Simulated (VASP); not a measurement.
Method: PBEsol GGA, VASP's PBE PAW potentials (set 64) (plane waves; VASP).

VASP input:

**KPOINTS**
```
K-points
0
Gamma
  7 7 4
0 0 0
```

### POSCAR
```
SnS2
1
    1.8267818885    -3.1640793221    -0.0000000000
    1.8267818885     3.1640793221     0.0000000000
    0.0000000000    -0.0000000000     6.0174658960
Sn S
1 2
Direct
  0.0000000000   0.0000000000   0.0000000000
  0.3333330000   0.6666670000   0.2449533768
  0.6666670000   0.3333330000   0.7550466232
```

**INCAR**
```
SYSTEM = SnS2
PREC = Accurate; ENCUT = 500; LREAL = .FALSE.
LASPH = .TRUE.
EDIFF = 1E-6; NELM = 100; ALGO = Normal
LMAXMIX = 4
ISMEAR = 0; SIGMA = 0.05
GGA = PS
IBRION = 2; NSW = 40; ISIF = 3
EDIFFG = -0.02
LWAVE = .FALSE.; LCHARG = .FALSE.
```

POTCAR, in this order: Sn_d S (PBE.64 set). Program: vasp_std.

Without a dispersion term in the relaxation, distances and binding between the weakly bound layers, chains or molecules are unreliable, and so is what depends on them.

Task: Predict the energy per atom (σ→0), volume per atom.

Result: 
```
Property                       Result
---------------------  --------------
energy per atom (σ→0)  -4.757 eV/atom
volume per atom        23.15 Å^3/atom
```

**OSZICAR**
```
...
       N       E                     dE             d eps       ncg     rms          rms(c)
DAV:   1    -0.142699407088E+02   -0.25501E-03   -0.58689E-03  1231   0.124E+00    0.975E-02
DAV:   2    -0.142697730205E+02    0.16769E-03   -0.38432E-04  1237   0.327E-01    0.403E-02
DAV:   3    -0.142697242419E+02    0.48779E-04   -0.13645E-04  1212   0.188E-01    0.107E-02
DAV:   4    -0.142697214270E+02    0.28150E-05   -0.85956E-06  1089   0.278E-02    0.478E-03
DAV:   5    -0.142697199044E+02    0.15225E-05   -0.45293E-07   506   0.122E-02    0.165E-03
DAV:   6    -0.142697194645E+02    0.43998E-06   -0.31268E-07   498   0.653E-03
   3 F= -.14269719E+02 E0= -.14269719E+02  d E =-.500162E-04
```

The compound is SnS2 in the 1T layered structure. This run relaxes it. Symmetry was kept, so distortions that lower it aren't found.
